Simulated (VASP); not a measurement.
All values below come from PBEsol GGA, VASP's PBE PAW potentials (set 64) (plane waves; VASP).

Input for VASP

POSCAR:
```
ZnSe
3.8678330
  0.9999999946   0.0000000000   0.0000000000
  0.0000000000   0.9999999946   0.0000000000
  0.0000000000   0.0000000000   1.5089277145
Zn Se
2 2
Direct
  0.0000000000   0.0000000000   0.0000000000
  0.5000000000   0.5000000000   0.5000000000
  0.5000000000   0.0000000000   0.2500000000
  0.0000000000   0.5000000000   0.7500000000
```

**INCAR**
```
ALGO=Normal
EDIFF=1E-6
ENCUT=400
GGA=PS
ISIF=2
ISMEAR=0
LASPH=.TRUE.
LCHARG=.FALSE.
LMAXMIX=4
LORBIT=11
LREAL=.FALSE.
LWAVE=.TRUE.
NELM=100
PREC=Accurate
SIGMA=0.05
SYSTEM=ZnSe
```

**KPOINTS_OPT**
```
k-points along high-symmetry lines
15
Line-mode
Reciprocal
  0.000000   0.000000   0.000000 ! GAMMA
  0.500000   0.500000   0.000000 ! S

  0.000000   0.000000   0.000000 ! GAMMA
  0.000000   0.000000   0.500000 ! Z

  0.000000   0.000000   0.000000 ! GAMMA
  0.500000   0.000000   0.000000 ! X

  0.000000   0.000000   0.000000 ! GAMMA
  0.000000   0.500000   0.000000 ! Y

  0.000000   0.000000   0.000000 ! GAMMA
  0.500000   0.000000   0.500000 ! U

  0.000000   0.000000   0.000000 ! GAMMA
  0.000000   0.500000   0.500000 ! T

  0.500000   0.500000   0.000000 ! S
  0.500000   0.500000   0.500000 ! R

  0.000000   0.000000   0.500000 ! Z
  0.500000   0.500000   0.500000 ! R
```

### KPOINTS
```
Automatic mesh
0
Gamma
6 6 4
0 0 0
```

POTCAR, in this order: Zn Se (PBE.64 set). Program: vasp_std.

The run wrote:

**OSZICAR**
```
       N       E                     dE             d eps       ncg     rms          rms(c)
DAV:   1     0.201804937641E+03    0.20180E+03   -0.14950E+04  1320   0.159E+03
DAV:   2     0.312241194218E+01   -0.19868E+03   -0.19374E+03  1410   0.328E+02
DAV:   3    -0.138023322822E+02   -0.16925E+02   -0.16540E+02  1524   0.100E+02
DAV:   4    -0.141116342544E+02   -0.30930E+00   -0.30876E+00  1500   0.138E+01
DAV:   5    -0.141141716818E+02   -0.25374E-02   -0.25373E-02  1548   0.118E+00    0.746E+00
DAV:   6    -0.135070729448E+02    0.60710E+00   -0.17927E+00  1664   0.402E+01    0.566E+00
DAV:   7    -0.135009095508E+02    0.61634E-02   -0.10762E+00  1368   0.657E+00    0.226E+00
DAV:   8    -0.134953483936E+02    0.55612E-02   -0.27467E-02  1706   0.267E+00    0.695E-01
DAV:   9    -0.134944014421E+02    0.94695E-03   -0.81525E-03  1612   0.177E+00    0.109E-01
DAV:  10    -0.134944035757E+02   -0.21336E-05   -0.66545E-04  1614   0.374E-01    0.663E-02
DAV:  11    -0.134944723070E+02   -0.68731E-04   -0.25284E-04  1718   0.186E-01    0.157E-02
DAV:  12    -0.134944674671E+02    0.48399E-05   -0.89922E-05  1792   0.179E-01    0.508E-03
DAV:  13    -0.134944687296E+02   -0.12625E-05   -0.95499E-06  1416   0.284E-02    0.297E-03
DAV:  14    -0.134944683703E+02    0.35931E-06   -0.10670E-06   926   0.163E-02
   1 F= -.13494468E+02 E0= -.13494468E+02  d E =-.151414E-12
       N       E                     dE             ncg
       N       E                     dE             ncg
       N       E                     dE             ncg
       N       E                     dE             ncg
```

### OUTCAR
```
------------------------ aborting loop because EDIFF is reached ----------------------------------------
  FORCE on cell =-STRESS in cart. coord.  units (eV):
  Direction    XX          YY          ZZ          XY          YZ          ZX
  --------------------------------------------------------------------------------------
  Total        1.3290603      1.3290603     -0.1251456      0.0000000      0.0000000      0.0000000
  in kB       24.3884222     24.3884222     -2.2964380      0.0000000      0.0000000      0.0000000
  external PRESSURE =      15.4934688 kB  Pullay stress =       0.0000000 kB
  volume of cell :       87.31
      direct lattice vectors                 reciprocal lattice vectors
     3.867832979  0.000000000  0.000000000     0.258542705  0.000000000  0.000000000
     0.000000000  3.867832979  0.000000000     0.000000000  0.258542705  0.000000000
     0.000000000  0.000000000  5.836280409     0.000000000  0.000000000  0.171342007
  FREE ENERGIE OF THE ION-ELECTRON SYSTEM (eV)
  ---------------------------------------------------
  free  energy   TOTEN  =       -13.4944683703 eV

  energy  without entropy=      -13.4944683703  energy(sigma->0) =      -13.49446837

 total charge

# of ion       s       p       d       tot
------------------------------------------
    1        0.547   0.482   9.787  10.816
    2        0.547   0.482   9.787  10.816
    3        1.436   2.435   0.034   3.906
    4        1.436   2.435   0.034   3.906
--------------------------------------------------
tot          3.967   5.833  19.642  29.443
```
(Selected blocks of OUTCAR.)

The compound is ZnSe in the zinc blende structure. This cell is a film held at an in-plane strain of -3 % and -3 %.
